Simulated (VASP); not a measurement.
Method: PBEsol GGA, VASP's PBE PAW potentials (set 64) (plane waves; VASP).

Input for VASP

**INCAR**
```
ALGO  =  Normal
EDIFF  =  1E-8
ENCUT  =  400
GGA  =  PS
IBRION  =  8
ISMEAR  =  0
LASPH  =  .TRUE.
LCHARG  =  .FALSE.
LEPSILON  =  .TRUE.
LMAXMIX  =  4
LREAL  =  .FALSE.
LWAVE  =  .FALSE.
NELM  =  100
NSW  =  1
PREC  =  Accurate
SIGMA  =  0.01
SYSTEM  =  MoSe2
```

File POSCAR:
```
MoSe2
1.0
  3.2688576282   0.0000000000   0.0000000000
 -1.6344288141   2.8309136461   0.0000000000
  0.0000000000   0.0000000000   7.2546463287
Mo Se
1 2
Cart
  0.0000000000   0.0000000000   0.0000000000
 -0.0000016344   1.8872767077   1.6656141269
 -0.0000016344   1.8872767077   5.5890322018
```

### KPOINTS
```
kpoints
0
G
  11 11 5
```

POTCAR, in this order: Mo_sv Se (PBE.64 set). Program: vasp_std.

What VASP printed:

OSZICAR:
```
...
RMM:   1    -0.138831426381E+01   -0.13883E+01   -0.63853E+00  5061   0.672E+00
RMM:   2    -0.148328577639E+01   -0.94972E-01   -0.74507E-02  3595   0.118E+00    0.309E+00
RMM:   3    -0.761038522085E+00    0.72225E+00   -0.17408E+00  4111   0.422E+00    0.876E-01
RMM:   4    -0.720195756274E+00    0.40843E-01   -0.11704E-01  3646   0.112E+00    0.479E-01
RMM:   5    -0.734179142327E+00   -0.13983E-01   -0.43888E-02  3484   0.773E-01    0.135E-01
RMM:   6    -0.742391459871E+00   -0.82123E-02   -0.10101E-02  3884   0.226E-01    0.897E-02
RMM:   7    -0.746602854187E+00   -0.42114E-02   -0.36198E-03  3510   0.121E-01    0.191E-02
RMM:   8    -0.747105822990E+00   -0.50297E-03   -0.64342E-04  3638   0.283E-02    0.102E-02
RMM:   9    -0.747325217450E+00   -0.21939E-03   -0.21244E-04  3831   0.139E-02    0.549E-03
RMM:  10    -0.747693317931E+00   -0.36810E-03   -0.16230E-04  3516   0.121E-02    0.222E-03
RMM:  11    -0.747687780822E+00    0.55371E-05   -0.13965E-04  4031   0.290E-03    0.988E-04
RMM:  12    -0.747724013627E+00   -0.36233E-04   -0.52720E-05  3687   0.172E-03    0.226E-04
RMM:  13    -0.747712329695E+00    0.11684E-04   -0.65278E-05  4308   0.612E-04    0.134E-04
RMM:  14    -0.747712569300E+00   -0.23961E-06   -0.71967E-05  3980   0.406E-04    0.678E-05
RMM:  15    -0.747711116557E+00    0.14527E-05   -0.62256E-05  2967   0.326E-04    0.644E-06
 Linear response DOF=           4
 Linear response progress:
  Degree of freedom:   1/  4
       N       E                     dE             d eps       ncg     rms          rms(c)
RMM:   1    -0.776656509116E+00   -0.77666E+00    0.38820E+00  6727   0.229E+01
RMM:   2    -0.573351913991E+00    0.20330E+00   -0.29383E-01  9269   0.397E+00    0.190E-01
RMM:   3    -0.572702673379E+00    0.64924E-03   -0.70802E-03 12292   0.586E-01    0.106E-01
RMM:   4    -0.571576340165E+00    0.11263E-02   -0.43623E-04 13689   0.178E-01    0.368E-02
RMM:   5    -0.571405458853E+00    0.17088E-03    0.58012E-05 14235   0.533E-02    0.566E-03
RMM:   6    -0.571485446758E+00   -0.79988E-04    0.56182E-05 12957   0.188E-02    0.171E-03
RMM:   7    -0.571512473699E+00   -0.27027E-04    0.22436E-05 13577   0.779E-03    0.990E-04
RMM:   8    -0.571529491368E+00   -0.17018E-04    0.17455E-05 12802   0.393E-03    0.465E-04
RMM:   9    -0.571525420546E+00    0.40708E-05    0.82683E-06 13274   0.213E-03    0.112E-04
RMM:  10    -0.571527625811E+00   -0.22053E-05    0.49098E-06 13525   0.101E-03    0.616E-05
RMM:  11    -0.571529485231E+00   -0.18594E-05    0.25991E-06 13179   0.601E-04    0.141E-05
RMM:  12    -0.571529880732E+00   -0.39550E-06    0.14010E-06 14992   0.309E-04    0.807E-06
RMM:  13    -0.571530031240E+00   -0.15051E-06    0.64442E-07 14970   0.171E-04    0.582E-06
RMM:  14    -0.571530244827E+00   -0.21359E-06    0.33025E-07 14372   0.110E-04    0.228E-06
RMM:  15    -0.571530335349E+00   -0.90522E-07    0.14395E-07 15413   0.670E-05    0.128E-06
RMM:  16    -0.571530350720E+00   -0.15371E-07    0.19062E-08 15174   0.421E-05    0.174E-06
RMM:  17    -0.571530287474E+00    0.63246E-07   -0.56214E-08 14058   0.318E-05    0.453E-06
RMM:  18    -0.571530365156E+00   -0.77682E-07   -0.10615E-07 13839   0.246E-05    0.235E-06
RMM:  19    -0.571530397426E+00   -0.32270E-07   -0.14059E-07 14971   0.182E-05    0.157E-06
RMM:  20    -0.571530398141E+00   -0.71528E-09   -0.15195E-07 12850   0.143E-05    0.168E-06
RMM:  21    -0.571530406098E+00   -0.79568E-08   -0.19752E-07 12336   0.127E-05    0.164E-06
RMM:  22    -0.571530409394E+00   -0.32956E-08   -0.22424E-07 12550   0.117E-05    0.152E-06
 Linear response progress:
  Degree of freedom:   2/  4
       N       E                     dE             d eps       ncg     rms          rms(c)
RMM:   1    -0.892657675826E+00   -0.89266E+00    0.43287E+00  2616   0.231E+01
RMM:   2    -0.693872811184E+00    0.19878E+00   -0.31499E-01  3411   0.377E+00    0.209E-01
RMM:   3    -0.692461156980E+00    0.14117E-02   -0.59888E-03  4096   0.569E-01    0.111E-01
RMM:   4    -0.691241727781E+00    0.12194E-02   -0.47906E-04  4511   0.165E-01    0.402E-02
RMM:   5    -0.691084512241E+00    0.15722E-03   -0.14408E-05  5026   0.457E-02    0.151E-02
RMM:   6    -0.691021661944E+00    0.62850E-04    0.11589E-05  4202   0.143E-02    0.314E-03
RMM:   7    -0.691057883813E+00   -0.36222E-04    0.17674E-05  4106   0.587E-03    0.115E-03
RMM:   8    -0.691064579163E+00   -0.66954E-05   -0.19181E-07  4680   0.220E-03    0.522E-04
RMM:   9    -0.691065696104E+00   -0.11169E-05    0.20145E-06  4540   0.924E-04    0.206E-04
RMM:  10    -0.691065553734E+00    0.14237E-06    0.19435E-06  4533   0.410E-04    0.729E-05
RMM:  11    -0.691065355077E+00    0.19866E-06    0.12744E-06  4883   0.194E-04    0.191E-05
RMM:  12    -0.691065163146E+00    0.19193E-06    0.20572E-07  4728   0.934E-05    0.634E-06
RMM:  13    -0.691065195052E+00   -0.31906E-07    0.31845E-08  4895   0.442E-05    0.234E-06
RMM:  14    -0.691065237049E+00   -0.41997E-07    0.85822E-08  4951   0.275E-05    0.132E-06
RMM:  15    -0.691065257012E+00   -0.19963E-07    0.32271E-08  4685   0.195E-05    0.487E-07
RMM:  16    -0.691065266266E+00   -0.92538E-08   -0.17735E-08  4181   0.160E-05    0.397E-07
 Linear response progress:
  Degree of freedom:   3/  4
       N       E                     dE             d eps       ncg     rms          rms(c)
RMM:   1    -0.765074637532E-01   -0.76507E-01   -0.16172E-02 24662   0.146E+00
RMM:   2    -0.699917119170E-01    0.65158E-02   -0.76044E-03 16780   0.426E-01    0.104E-01
RMM:   3    -0.701233405128E-01   -0.13163E-03   -0.62949E-04 18385   0.873E-02    0.639E-02
RMM:   4    -0.703073790784E-01   -0.18404E-03   -0.80962E-05 17609   0.502E-02    0.656E-03
RMM:   5    -0.702688139681E-01    0.38565E-04   -0.43176E-06 18995   0.121E-02    0.315E-03
RMM:   6    -0.702633955014E-01    0.54185E-05   -0.21014E-06 19927   0.363E-03    0.594E-04
RMM:   7    -0.702654041170E-01   -0.20086E-05   -0.18261E-06 18495   0.815E-04    0.165E-04
RMM:   8    -0.702655801047E-01   -0.17599E-06   -0.34366E-08 19258   0.249E-04    0.641E-05
RMM:   9    -0.702656257222E-01   -0.45617E-07   -0.95144E-08 19659   0.911E-05    0.328E-05
RMM:  10    -0.702657344380E-01   -0.10872E-06   -0.67701E-08 20327   0.586E-05    0.603E-06
RMM:  11    -0.702657425153E-01   -0.80773E-08   -0.80994E-08 24114   0.206E-05    0.232E-06
 Linear response progress:
  Degree of freedom:   4/  4
       N       E                     dE             d eps       ncg     rms          rms(c)
RMM:   1    -0.120381967826E+00   -0.12038E+00   -0.10210E-03  5663   0.160E+00
RMM:   2    -0.110811235279E+00    0.95707E-02   -0.80118E-03  3592   0.442E-01    0.260E-01
RMM:   3    -0.110724947926E+00    0.86287E-04   -0.10239E-03  3512   0.152E-01    0.209E-01
RMM:   4    -0.110744962877E+00   -0.20015E-04   -0.20722E-04  3459   0.822E-02    0.921E-02
RMM:   5    -0.110783955541E+00   -0.38993E-04   -0.70930E-05  3372   0.531E-02    0.959E-03
RMM:   6    -0.110783903182E+00    0.52359E-07   -0.60159E-06  3834   0.134E-02    0.502E-03
RMM:   7    -0.110782055626E+00    0.18476E-05   -0.14243E-06  3828   0.601E-03    0.844E-04
RMM:   8    -0.110782411792E+00   -0.35617E-06   -0.13582E-07  3798   0.147E-03    0.364E-04
RMM:   9    -0.110782936814E+00   -0.52502E-06   -0.16852E-07  4006   0.598E-04    0.861E-05
RMM:  10    -0.110783236563E+00   -0.29975E-06   -0.21023E-07  3952   0.173E-04    0.398E-05
RMM:  11    -0.110783407802E+00   -0.17124E-06   -0.10680E-09  3562   0.112E-04    0.185E-05
RMM:  12    -0.110783410573E+00   -0.27716E-08   -0.18469E-08  4267   0.330E-05    0.699E-06
 Linear response finished
```

OUTCAR:
```
------------------------ aborting loop because EDIFF is reached ----------------------------------------

 HEAD OF MICROSCOPIC STATIC DIELECTRIC TENSOR (INDEPENDENT PARTICLE, excluding Hartree and local field effects)
 ------------------------------------------------------
          15.451106     0.000000     0.000000
           0.000000    15.451105     0.000000
          -0.000000     0.000000     9.003799
 ------------------------------------------------------

 MACROSCOPIC STATIC DIELECTRIC TENSOR (including local field effects in DFT)
 ------------------------------------------------------
          14.671986    -0.000000     0.000000
          -0.000000    14.671985    -0.000000
           0.000000    -0.000000     4.713038
 ------------------------------------------------------

 PIEZOELECTRIC TENSOR (including local field effects)  for field in x, y, z        (e  Angst)
          XX          YY          ZZ          XY          YZ          ZX
  --------------------------------------------------------------------------------
  x     0.00000    -0.00000     0.00000     1.53875     0.00000     0.00000
  y     1.53875    -1.53875     0.00000     0.00000     0.00000     0.00000
  z     0.00000     0.00000     0.00000     0.00000     0.00000     0.00000

 PIEZOELECTRIC TENSOR (including local field effects)  for field in x, y, z        (C/m^2)
          XX          YY          ZZ          XY          YZ          ZX
  --------------------------------------------------------------------------------
  x     0.00000    -0.00000     0.00000     0.36723     0.00000     0.00000
  y     0.36723    -0.36723     0.00000     0.00000     0.00000     0.00000
  z     0.00000     0.00000     0.00000     0.00000     0.00000     0.00000

 BORN EFFECTIVE CHARGES (including local field effects) (in |e|, cummulative output)
 ---------------------------------------------------------------------------------
 ion    1
    1    -1.85541     0.00000     0.00000
    2     0.00000    -1.85541    -0.00000
    3     0.00000     0.00000    -0.53919
 ion    2
    1     0.92771    -0.00000     0.00000
    2    -0.00000     0.92771     0.00000
    3     0.00000     0.00000     0.26960
 ion    3
    1     0.92771    -0.00000    -0.00000
    2    -0.00000     0.92771     0.00000
    3    -0.00000     0.00000     0.26960

   1 f  =   10.594068 THz    66.564491 2PiTHz  353.380066 cm-1    43.813524 meV
             X         Y         Z           dx          dy          dz
      0.000000  0.000000  0.000000     0.000000    0.000000    0.788942
     -0.000002  1.887277  1.665614    -0.000000    0.000000   -0.434495
     -0.000002  1.887277  5.589032    -0.000000   -0.000000   -0.434495

   2 f  =    8.597932 THz    54.022399 2PiTHz  286.796135 cm-1    35.558173 meV
             X         Y         Z           dx          dy          dz
      0.000000  0.000000  0.000000    -0.788912   -0.000000   -0.000000
     -0.000002  1.887277  1.665614     0.434521    0.000000    0.000000
     -0.000002  1.887277  5.589032     0.434521    0.000000    0.000000

   3 f  =    8.597932 THz    54.022397 2PiTHz  286.796125 cm-1    35.558172 meV
             X         Y         Z           dx          dy          dz
      0.000000  0.000000  0.000000    -0.000000    0.788912    0.000000
     -0.000002  1.887277  1.665614     0.000000   -0.434521    0.000000
     -0.000002  1.887277  5.589032     0.000000   -0.434521    0.000000

   4 f  =    7.262471 THz    45.631450 2PiTHz  242.249950 cm-1    30.035152 meV
             X         Y         Z           dx          dy          dz
      0.000000  0.000000  0.000000     0.000000    0.000000    0.000000
     -0.000002  1.887277  1.665614    -0.000000   -0.000000   -0.707107
     -0.000002  1.887277  5.589032     0.000000   -0.000000    0.707107

   5 f  =    5.010165 THz    31.479797 2PiTHz  167.121126 cm-1    20.720370 meV
             X         Y         Z           dx          dy          dz
      0.000000  0.000000  0.000000     0.000000   -0.000000   -0.000000
     -0.000002  1.887277  1.665614    -0.707107    0.000000    0.000000
     -0.000002  1.887277  5.589032     0.707107   -0.000000    0.000000

   6 f  =    5.010165 THz    31.479796 2PiTHz  167.121120 cm-1    20.720369 meV
             X         Y         Z           dx          dy          dz
      0.000000  0.000000  0.000000     0.000000    0.000000   -0.000000
     -0.000002  1.887277  1.665614     0.000000    0.707107    0.000000
     -0.000002  1.887277  5.589032    -0.000000   -0.707107    0.000000

   7 f/i=    0.002726 THz     0.017129 2PiTHz    0.090934 cm-1     0.011274 meV
             X         Y         Z           dx          dy          dz
      0.000000  0.000000  0.000000    -0.003611   -0.614495    0.000000
     -0.000002  1.887277  1.665614    -0.003278   -0.557836    0.000000
     -0.000002  1.887277  5.589032    -0.003278   -0.557836    0.000000

   8 f/i=    0.002726 THz     0.017129 2PiTHz    0.090934 cm-1     0.011274 meV
             X         Y         Z           dx          dy          dz
      0.000000  0.000000  0.000000     0.614495   -0.003611   -0.000000
     -0.000002  1.887277  1.665614     0.557836   -0.003278    0.000000
     -0.000002  1.887277  5.589032     0.557836   -0.003278    0.000000

   9 f/i=    0.003865 THz     0.024283 2PiTHz    0.128912 cm-1     0.015983 meV
             X         Y         Z           dx          dy          dz
      0.000000  0.000000  0.000000    -0.000000    0.000000    0.614468
     -0.000002  1.887277  1.665614     0.000000    0.000000    0.557866
     -0.000002  1.887277  5.589032    -0.000000    0.000000    0.557866

 MACROSCOPIC STATIC DIELECTRIC TENSOR IONIC CONTRIBUTION
 ------------------------------------------------------
           0.513989     0.000000     0.000000
           0.000000     0.513989    -0.000000
           0.000000    -0.000000     0.028590
 ------------------------------------------------------

 ELASTIC MODULI CONTR FROM IONIC RELAXATION (kBar)
 Direction    XX          YY          ZZ          XY          YZ          ZX
 --------------------------------------------------------------------------------
 XX        -339.7535   -223.1984   -775.6842     -0.0000      0.0000     -0.0000
...
```
(Selected blocks of OUTCAR.)

### OUTCAR
```
 val. band max:        4.8115046355   @ k =   0.0000   0.0000   0.4000

 cond. band min:       6.1713596651   @ k =   0.1818   0.1818   0.0000


 Fermi energy:         4.8552491789

 k-point     1 :       0.0000    0.0000    0.0000
  band No.  band energies     occupation
      1     -55.8527      2.00000
      2     -30.0701      2.00000
      3     -29.8516      2.00000
      4     -29.8516      2.00000
      5      -9.5667      2.00000
      6      -8.4359      2.00000
      7      -0.9593      2.00000
      8       2.6882      2.00000
      9       2.6882      2.00000
     10       3.5491      2.00000
     11       3.7217      2.00000
     12       3.7217      2.00000
     13       4.1495      2.00000
     14       7.8445      0.00000
     15       7.8445      0.00000
     16       8.0445      0.00000
     17       8.0445      0.00000

 k-point     2 :       0.0909    0.0000    0.0000
  band No.  band energies     occupation
      1     -55.8506      2.00000
      2     -30.0656      2.00000
      3     -29.8752      2.00000
      4     -29.8570      2.00000
      5      -9.4483      2.00000
      6      -8.3725      2.00000
      7      -0.8158      2.00000
      8       2.3847      2.00000
      9       2.8073      2.00000
     10       2.9156      2.00000
     11       3.5303      2.00000
     12       4.1509      2.00000
     13       4.1599      2.00000
     14       7.4420      0.00000
     15       7.5552      0.00000
     16       7.8624      0.00000
     17       8.0227      0.00000

 k-point     3 :       0.1818    0.0000    0.0000
  band No.  band energies     occupation
      1     -55.8449      2.00000
      2     -30.0524      2.00000
      3     -29.9372      2.00000
      4     -29.8714      2.00000
      5      -9.1120      2.00000
      6      -8.1929      2.00000
      7      -0.4405      2.00000
      8       1.6599      2.00000
      9       2.1315      2.00000
     10       3.0934      2.00000
     11       3.1354      2.00000
...
```

The dielectric response may not be converged in the k-mesh; for small gaps it tends to come out too large. Without a dispersion term in the relaxation, distances and binding between the weakly bound layers, chains or molecules are unreliable, and so is what depends on them.

The structure comes from a computed database's MoSe2 entry (P-6m2); how it stands against other phases isn't given here. It was relaxed first, which changed the volume by -60 %.
